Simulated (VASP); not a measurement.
Given:

```xyz
3
Lattice="0.0000 2.9790 2.9790 2.9790 0.0000 2.9790 2.9790 2.9790 0.0000" Properties=species:S:1:pos:R:3 pbc="T T T"
Li     1.4895     1.4895     1.4895
Li     4.4685     4.4685     4.4685
Se     2.9790     5.9580     2.9790
```

Computed with PBEsol GGA, VASP's PBE PAW potentials (set 64) (plane waves; VASP). Settings: 600 eV cut-off, 6×6×6 Γ-centred mesh, Gaussian smearing of 0.050 eV, potentials Li_sv Se.

Stress in GPa, positive for a compressed cell; the cube axes lie along x, y and z, and the ions stay on their sites.

```
strain          σxx    σyy    σzz
------------  -----  -----  -----
none          -0.22  -0.22  -0.22
εxx = +1.5 %  -1.22  -0.48  -0.48
εzz = -0.5 %  -0.13  -0.13   0.12
```

Problem. Fit C11 and C12 to these rows, and predict the stress for εxx = +3.0 %, εyy = +3.0 %, εzz = +3.0 %.

Solution. Least squares on Δσ_i = −C11 ε_i − C12 (ε_j + ε_k) over all components shown gives C11 = 67 GPa and C12 = 17 GPa, and so σxx, σyy, σzz = -3.27, -3.27, -3.27 GPa. The run gave -2.80, -2.80, -2.80 GPa; the difference holds the non-linear terms and numerical noise.

Left out are shears, moved atoms, failed runs and, from the fit, strains over 2.5 %.

The compound is Li2Se in the antifluorite structure.
